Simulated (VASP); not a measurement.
Input:

```xyz
2
Lattice="0.0000 3.3618 3.3618 3.3618 0.0000 3.3618 3.3618 3.3618 0.0000" Properties=species:S:1:pos:R:3 pbc="T T T"
Sr     0.0000     0.0000     0.0000
Te     3.3618     3.3618     3.1618
```

Calculation: PBE GGA, VASP's PBE PAW potentials (set 64) (plane waves; VASP 6.6.1). Numerical set-up: 480 eV cut-off, 6×6×6 Γ-centred mesh, Gaussian smearing of 0.050 eV, potentials Sr_sv Te.

### Question
Give the force on each atom (eV/Å).

### Answer

| atom | Fx | Fy | Fz |
|---|---|---|---|
| Sr1 | 0.000 | 0.000 | -0.522 |
| Te2 | 0.000 | 0.000 | 0.522 |

### Question
Give the stress tensor in GPa (positive for a compressed cell).

### Answer

```
-0.09   0.00   0.00
 0.00  -0.09   0.00
 0.00   0.00   1.39
```
The pressure is its mean diagonal, 0.40 GPa.

The compound is SrTe in the rock salt structure. This cell was strained or had an atom moved on purpose.
